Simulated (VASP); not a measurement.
# Nd2SO2: phonons from a supercell, part 2 of 5

Wanted: whether Nd2SO2 is dynamically stable, and its vibrational spectrum. The start is a cell from a database of measured crystal structures.

VASP 6.6.1; PBEsol, 4f electrons in the core; plane waves and PAW (Nd_3, S, O).

Still holding for the runs below: The data set Nd_3 holds the 4f electrons frozen in the core, so no f bands or f moments appear.

So far. Step 2 (Relax the host): The run ended after 8 ionic steps, 0.169 eV below its first step, once forces and stress met EDIFFG = -0.02. The relaxed cell has a = 3.936, c = 6.754 Å (conventional setting).

### 3. Tight relaxation

Force constants are second derivatives, so residual forces and stress must first be far smaller than in an ordinary relaxation. Mesh and cutoff differ from the relaxation before, which can move the cell too.

Contents of INCAR:

```
SYSTEM = Nd2SO2
PREC = Accurate
ENCUT = 480
EDIFF = 1E-08
NELM = 120
ISMEAR = 0
SIGMA = 0.05
LREAL = .FALSE.
ALGO = Fast
GGA = PS
NBANDS = 26
LORBIT = 11
LWAVE = .FALSE.
LCHARG = .FALSE.
KPAR = 4
IBRION = 1
NSW = 30
ISIF = 3
EDIFFG = -0.002
POTIM = 0.4
```

Contents of POSCAR:

```
Nd2SO2
1.0
    3.9361681565      0.0000000000      0.0000000000
   -1.9680840782      3.4088216170      0.0000000000
    0.0000000000      0.0000000000      6.7538569011
Nd S O
2 1 2
Direct
    0.6666666667      0.3333333333      0.7200737478
    0.3333333333      0.6666666667      0.2799262522
    0.0000000000      0.0000000000      0.0000000000
    0.6666666667      0.3333333333      0.3703514951
    0.3333333333      0.6666666667      0.6296485049
```

Contents of KPOINTS:

```
Automatic mesh
0
Gamma
8 8 4
0 0 0
```

Potentials, in the order of the species: Nd_3, S and O (PBE family, release 64).

Command:

```bash
mpirun -np 4 vasp_std
```

What it wrote:

```text
[banner, memory and clock lines left out]
running    4 mpi-ranks, on    1 nodes
 distrk:  each k-point on    1 cores,    4 groups
 distr:  one band on    1 cores,    1 groups

 POSCAR found type information on POSCAR NdS O
 POSCAR found :  3 types and       5 ions
 [... a notice as in an earlier step ...]

 LDA part: xc-table for (Slater+PW92), standard interpolation
 POSCAR, INCAR and KPOINTS ok, starting setup
 FFT: planning ... GRIDC
 FFT: planning ... GRID_SOFT
 FFT: planning ... GRID
 WAVECAR not read
 entering main loop
       N       E                     dE             d eps       ncg     rms          rms(c)
DAV:   1     0.302821926755E+03    0.30282E+03   -0.19419E+04  1820   0.137E+03
DAV:   2    -0.222753257040E+02   -0.32510E+03   -0.31852E+03  2172   0.346E+02
DAV:   3    -0.445275332925E+02   -0.22252E+02   -0.22180E+02  2626   0.876E+01
DAV:   4    -0.455129144805E+02   -0.98538E+00   -0.98438E+00  2864   0.151E+01
DAV:   5    -0.455312345410E+02   -0.18320E-01   -0.18319E-01  2560   0.182E+00    0.152E+01
RMM:   6    -0.407568849264E+02    0.47743E+01   -0.21874E+01  1828   0.202E+01    0.790E+00
RMM:   7    -0.408223433870E+02   -0.65458E-01   -0.33402E+00  2314   0.696E+00    0.467E+00
RMM:   8    -0.407813072496E+02    0.41036E-01   -0.72559E-01  2277   0.493E+00    0.111E+00
RMM:   9    -0.407817385924E+02   -0.43134E-03   -0.42471E-01  2685   0.230E+00    0.438E-01
RMM:  10    -0.407884606620E+02   -0.67221E-02   -0.98783E-02  2711   0.109E+00    0.218E-01
RMM:  11    -0.407926516043E+02   -0.41909E-02   -0.42345E-02  2825   0.681E-01    0.109E-01
RMM:  12    -0.407940400673E+02   -0.13885E-02   -0.13507E-02  2896   0.419E-01    0.710E-02
RMM:  13    -0.407946886075E+02   -0.64854E-03   -0.84165E-03  2916   0.314E-01    0.743E-02
RMM:  14    -0.407948547321E+02   -0.16612E-03   -0.33324E-03  2831   0.236E-01    0.368E-02
RMM:  15    -0.407950081659E+02   -0.15343E-03   -0.19361E-03  2891   0.135E-01    0.272E-02
RMM:  16    -0.407950835925E+02   -0.75427E-04   -0.73495E-04  3033   0.799E-02    0.426E-02
RMM:  17    -0.407951184270E+02   -0.34835E-04   -0.31682E-04  3000   0.544E-02    0.528E-02
RMM:  18    -0.407951265646E+02   -0.81375E-05   -0.12172E-04  3062   0.355E-02    0.522E-02
RMM:  19    -0.407951244104E+02    0.21542E-05   -0.65633E-05  2897   0.351E-02    0.377E-02
WARNING in EDDRMM: call to ZHEGV failed, returncode =   6  3      8
WARNING in EDDRMM: call to ZHEGV failed, returncode =   6  3      8
 num prob RMM:  20    -0.407951262831E+02   -0.18727E-05   -0.22835E-05  2994   0.170E-02    0.368E-02
 num prob  num prob  num prob  num prob  num prob  num prob  num prob RMM:  21    -0.407951270368E+02   -0.75371E-06   -0.10973E-05  2978   0.100E-02    0.358E-02
WARNING in EDDRMM: call to ZHEGV failed, returncode =   8  4     15
WARNING in EDDRMM: call to ZHEGV failed, returncode =   6  3     15
RMM:  22    -0.407951262978E+02    0.73898E-06   -0.32428E-06  2951   0.866E-03    0.301E-02
 num prob  num prob WARNING in EDDRMM: call to ZHEGV failed, returncode =   8  4      7
 num prob  num prob  num prob  num prob  num prob  num prob  num prob RMM:  23    -0.407951264221E+02   -0.12429E-06   -0.19260E-06  2904   0.517E-03    0.298E-02
 num prob  num prob  num prob  num prob  num prob  num prob  num prob  num prob  num prob  num prob  num prob  num prob  num prob  num prob  num prob  num prob  num prob  num prob  num prob  num prob  num prob  num prob  num prob  num prob  num prob  num prob  num prob  num prob  num prob  num prob  num prob  num prob  num prob  num prob  num prob  num prob  num prob  num prob  num prob  num prob  num prob  num prob  num prob  num prob  num prob  num prob  num prob  num prob  num prob  num prob  num prob  num prob  num prob  num prob  num prob RMM:  24    -0.407951262822E+02    0.13986E-06   -0.37351E-07  2298   0.307E-03    0.291E-02
 num prob  num prob  num prob  num prob  num prob  num prob  num prob  num prob  num prob  num prob  num prob  num prob  num prob  num prob  num prob WARNING in EDDRMM: call to ZHEGV failed, returncode =   6  3     20
 num prob  num prob RMM:  25    -0.407951261175E+02    0.16473E-06   -0.42868E-07  2769   0.297E-03    0.283E-02
RMM:  26    -0.407951245727E+02    0.15448E-05   -0.31914E-06  3038   0.136E-02    0.151E-02
RMM:  27    -0.407951245401E+02    0.32545E-07   -0.33031E-06  3044   0.116E-02    0.393E-03
 num prob  num prob  num prob  num prob  num prob  num prob RMM:  28    -0.407951247322E+02   -0.19207E-06   -0.54429E-07  2633   0.309E-03    0.168E-03
 num prob  num prob  num prob  num prob RMM:  29    -0.407951246824E+02    0.49787E-07   -0.12636E-07  2091   0.175E-03    0.146E-03
 num prob  num prob  num prob  num prob  num prob  num prob  num prob  num prob  num prob  num prob  num prob  num prob  num prob RMM:  30    -0.407951247833E+02   -0.10082E-06   -0.11424E-07  2080   0.202E-03    0.193E-04
 num prob  num prob  num prob  num prob  num prob  num prob  num prob  num prob  num prob  num prob  num prob  num prob  num prob  num prob  num prob  num prob  num prob  num prob  num prob  num prob  num prob  num prob  num prob RMM:  31    -0.407951247542E+02    0.29069E-07   -0.29925E-08  1343   0.997E-04    0.335E-04
 num prob  num prob  num prob  num prob  num prob  num prob  num prob  num prob  num prob  num prob  num prob  num prob  num prob  num prob  num prob  num prob RMM:  32    -0.407951247900E+02   -0.35859E-07   -0.33182E-08  1389   0.896E-04    0.110E-04
 num prob  num prob  num prob  num prob  num prob  num prob  num prob  num prob  num prob  num prob  num prob  num prob  num prob  num prob  num prob  num prob  num prob  num prob  num prob  num prob  num prob  num prob  num prob RMM:  33    -0.407951247792E+02    0.10825E-07    0.17973E-09  1231   0.633E-04    0.123E-04
 num prob  num prob  num prob  num prob  num prob  num prob  num prob  num prob  num prob  num prob  num prob  num prob  num prob  num prob  num prob  num prob  num prob  num prob  num prob  num prob  num prob  num prob RMM:  34    -0.407951247871E+02   -0.79276E-08   -0.15412E-08  1236   0.629E-04
   1 F= -.40795125E+02 E0= -.40795125E+02  d E =-.407951E+02
 BRION: g(F)=  0.407E-05 g(S)=  0.406E-03
 bond charge predicted
       N       E                     dE             d eps       ncg     rms          rms(c)
DAV:   1    -0.407971776067E+02   -0.20528E-02   -0.59652E-02  2234   0.185E+00    0.318E-01
RMM:   2    -0.407954356368E+02    0.17420E-02   -0.60971E-03  1964   0.487E-01    0.975E-02
RMM:   3    -0.407952155219E+02    0.22011E-03   -0.12798E-03  2176   0.214E-01    0.385E-02
RMM:   4    -0.407951706449E+02    0.44877E-04   -0.37152E-04  2109   0.120E-01    0.245E-02
RMM:   5    -0.407951791205E+02   -0.84756E-05   -0.11547E-04  2208   0.601E-02    0.200E-02
RMM:   6    -0.407951845015E+02   -0.53810E-05   -0.27972E-05  2735   0.233E-02    0.145E-02
RMM:   7    -0.407951875753E+02   -0.30738E-05   -0.49368E-05  2299   0.309E-02    0.113E-02
RMM:   8    -0.407951879702E+02   -0.39492E-06   -0.87876E-06  2462   0.151E-02    0.369E-03
RMM:   9    -0.407951885069E+02   -0.53667E-06   -0.56524E-06  2689   0.924E-03    0.268E-03
 num prob  num prob  num prob  num prob  num prob  num prob  num prob RMM:  10    -0.407951888193E+02   -0.31242E-06   -0.17323E-06  2824   0.474E-03    0.396E-03
WARNING in EDDRMM: call to ZHEGV failed, returncode =   8  4     12
RMM:  11    -0.407951888706E+02   -0.51233E-07   -0.81764E-07  2726   0.371E-03    0.266E-03
 num prob  num prob  num prob  num prob  num prob  num prob  num prob  num prob  num prob  num prob  num prob  num prob  num prob  num prob  num prob  num prob  num prob  num prob  num prob  num prob  num prob  num prob  num prob  num prob  num prob  num prob  num prob  num prob  num prob  num prob  num prob  num prob  num prob  num prob  num prob  num prob  num prob  num prob  num prob  num prob RMM:  12    -0.407951888916E+02   -0.21003E-07   -0.15122E-07  2241   0.221E-03    0.198E-03
WARNING in EDDRMM: call to ZHEGV failed, returncode =   6  3     20
 num prob  num prob  num prob  num prob  num prob  num prob RMM:  13    -0.407951889226E+02   -0.31079E-07   -0.28840E-07  2398   0.196E-03    0.158E-03
 num prob  num prob  num prob  num prob  num prob  num prob  num prob  num prob  num prob  num prob  num prob  num prob  num prob  num prob  num prob  num prob  num prob  num prob  num prob  num prob  num prob  num prob  num prob  num prob  num prob  num prob  num prob  num prob  num prob  num prob  num prob  num prob  num prob  num prob  num prob  num prob WARNING in EDDRMM: call to ZHEGV failed, returncode =   8  4     20
 num prob  num prob  num prob  num prob  num prob  num prob  num prob  num prob  num prob  num prob RMM:  14    -0.407951889244E+02   -0.17849E-08   -0.18516E-09  1465   0.115E-03
   2 F= -.40795189E+02 E0= -.40795189E+02  d E =-.641373E-04
 BRION: g(F)=  0.275E-04 g(S)=  0.197E-03 retain N=  1 mean eig= 0.56
 eig:   0.565
 bond charge predicted
       N       E                     dE             d eps       ncg     rms          rms(c)
DAV:   1    -0.407955615003E+02   -0.37258E-03   -0.96682E-03  2354   0.743E-01    0.126E-01
RMM:   2    -0.407952947769E+02    0.26672E-03   -0.10332E-03  1963   0.200E-01    0.386E-02
RMM:   3    -0.407952622102E+02    0.32567E-04   -0.19653E-04  2188   0.830E-02    0.161E-02
RMM:   4    -0.407952528602E+02    0.93500E-05   -0.62077E-05  2078   0.490E-02    0.995E-03
RMM:   5    -0.407952528865E+02   -0.26299E-07   -0.17409E-05  2171   0.240E-02    0.783E-03
WARNING in EDDRMM: call to ZHEGV failed, returncode =   6  3     15
RMM:   6    -0.407952530330E+02   -0.14652E-06   -0.45391E-06  2692   0.958E-03    0.687E-03
RMM:   7    -0.407952531043E+02   -0.71278E-07   -0.11348E-05  2273   0.145E-02    0.630E-03
RMM:   8    -0.407952519262E+02    0.11780E-05   -0.20349E-06  2389   0.720E-03    0.253E-03
 num prob RMM:   9    -0.407952520251E+02   -0.98898E-07   -0.11364E-06  2560   0.452E-03    0.165E-03
 num prob  num prob  num prob  num prob  num prob  num prob  num prob  num prob  num prob  num prob  num prob  num prob  num prob  num prob RMM:  10    -0.407952520485E+02   -0.23359E-07   -0.27887E-07  2271   0.220E-03    0.225E-03
 num prob  num prob  num prob  num prob  num prob  num prob  num prob RMM:  11    -0.407952519562E+02    0.92256E-07   -0.33009E-07  2166   0.252E-03    0.102E-03
 num prob  num prob  num prob  num prob  num prob  num prob  num prob  num prob  num prob  num prob  num prob  num prob  num prob  num prob  num prob  num prob  num prob  num prob  num prob  num prob  num prob  num prob RMM:  12    -0.407952519466E+02    0.95788E-08   -0.10400E-07  1984   0.137E-03    0.762E-04
 num prob  num prob  num prob  num prob  num prob  num prob  num prob  num prob  num prob  num prob  num prob  num prob  num prob  num prob  num prob  num prob  num prob  num prob  num prob RMM:  13    -0.407952519534E+02   -0.67844E-08   -0.44480E-08  1477   0.938E-04
   3 F= -.40795252E+02 E0= -.40795252E+02  d E =-.630290E-04
 BRION: g(F)=  0.405E-06 g(S)=  0.279E-06 retain N=  1 mean eig= 0.58
 eig:   0.581
 reached required accuracy - stopping structural energy minimisation
```

Elapsed: 92 s, on 4 MPI ranks of Intel Xeon Platinum 8259CL at 2.50GHz (Skylake/Cascade Lake), shared host; peak memory 0.96 GiB.

Parts of OUTCAR (step 3):

```text
  LATTYP: Found a hexagonal cell.
 ALAT       =     3.9361681565
 C/A-ratio  =     1.7158456226

The static configuration has the point symmetry D_3d.

 Found     35 irreducible k-points:

   k-points           NKPTS =     35   k-points in BZ     NKDIM =     35   number of bands    NBANDS=     26

   dimension x,y,z NGX =    28 NGY =   28 NGZ =   48
   dimension x,y,z NGXF=    56 NGYF=   56 NGZF=   96

   ENCUT  =  480.0 eV  35.28 Ry    5.94 a.u.   7.03  7.03 12.07*2*pi/ulx,y,z

   NELECT =      40.0000    total number of electrons

 E-fermi :   3.1500

 k-point     1 :       0.0000    0.0000    0.0000
  band No.  band energies     occupation
    ...
     16       0.0633      2.00000
     17       0.2765      2.00000
     18       2.6451      2.00000
     19       2.7905      2.00000
     20       2.7905      2.00000
     21       6.1757      0.00000
     22       7.0401      0.00000
     23       7.0401      0.00000
     24       7.6645      0.00000
     25       8.8926      0.00000
    ...

 k-point     2 :       0.1250    0.0000    0.0000
  band No.  band energies     occupation
    ...
     16       0.2479      2.00000
     17       0.7663      2.00000
     18       2.2816      2.00000
     19       2.5693      2.00000
     20       2.6526      2.00000
     21       6.4197      0.00000
     22       7.1482      0.00000
     23       7.3566      0.00000
     24       8.1718      0.00000
     25       8.6851      0.00000
    ...

  Total       -0.0011390     -0.0011390      0.0057894     -0.0000000      0.0000000      0.0000000
  in kB       -0.0201751     -0.0201751      0.1025447     -0.0000000      0.0000000      0.0000000
  external PRESSURE =       0.0207315 kB  Pullay stress =       0.0000000 kB

  energy-cutoff  :      480.00
  volume of cell :       90.45
      direct lattice vectors                 reciprocal lattice vectors
     3.933332148 -0.000000000 -0.000000000     0.254237365  0.146784011 -0.000000000
    -1.966666074  3.406365561  0.000000000     0.000000000  0.293568022 -0.000000000
     0.000000000  0.000000000  6.751143777     0.000000000 -0.000000000  0.148123049

 POSITION                                       TOTAL-FORCE (eV/Angst)
 -----------------------------------------------------------------------------------
      1.96667      1.13546      4.86146         0.000000      0.000000      0.001738
     -0.00000      2.27091      1.88968        -0.000000     -0.000000     -0.001738
     -0.00000     -0.00000     -0.00000         0.000000     -0.000000     -0.000000
      1.96667      1.13546      2.50016         0.000000     -0.000000     -0.001491
     -0.00000      2.27091      4.25098        -0.000000      0.000000      0.001491
 -----------------------------------------------------------------------------------
    total drift:                               -0.000000     -0.000000      0.000000

  FREE ENERGIE OF THE ION-ELECTRON SYSTEM (eV)
  ---------------------------------------------------
  free  energy   TOTEN  =       -40.7952519534 eV

  energy  without entropy=      -40.7952519534  energy(sigma->0) =      -40.79525195

 total charge
# of ion       s       p       d       tot
------------------------------------------
    1        2.090   5.892   0.831   8.813
    2        2.090   5.892   0.831   8.813
    3        1.311   2.462   0.000   3.774
    4        1.564   3.453   0.000   5.017
    5        1.564   3.453   0.000   5.017
--------------------------------------------------
tot          8.619  21.153   1.662  31.434

[... 2 parts as in an earlier step ...]

[... 7 further parts left out ...]
```

CONTCAR:

```
Nd2SO2
   1.00000000000000
     3.9333321476236347   -0.0000000000000417   -0.0000000000000000
    -1.9666660737618895    3.4063655612679393    0.0000000000000000
     0.0000000000000000    0.0000000000000000    6.7511437771921914
  Nd              S               O
     2     1     2
Direct
     0.6666666667000030    0.3333333332999970    0.7200944522734005
     0.3333333332999970    0.6666666667000030    0.2799055477265994
    -0.0000000000000000    0.0000000000000000   -0.0000000000000000
     0.6666666667000030    0.3333333332999970    0.3703315669763684
     0.3333333332999970    0.6666666667000030    0.6296684330236316
```

Little changed from the start: no atom moved by 0.005 Å and no cell edge by 0.1 %.

Numbers from this step:

```yaml
electronic_cycles: 61
free_energy_toten: -40.80 eV
fermi_energy: 3.15 eV
pressure: 0.002073 GPa
gap_on_the_k_mesh: 2.869 eV
least_direct_gap_on_the_k_mesh: 3.385 eV
```

The run ended after 3 ionic steps, 0.000 eV below its first step, once forces and stress met EDIFFG = -0.002.

(Part 2 of 5 ends here.)

[Lines on the potential files, build, host, timing and source positions are cut from VASP's logs without a mark.]

[Logs are printed without paths, hosts, clocks, repeated set-up lines and the standing remarks that a program may print on its own settings, such as how far it seeks lower states.]

[Hosts, paths, dates, database ids (printed as entryN), source tags and the programs' standing remarks are cut or masked in the printed files.]

[Runs that stopped without an error message from VASP are left out.]
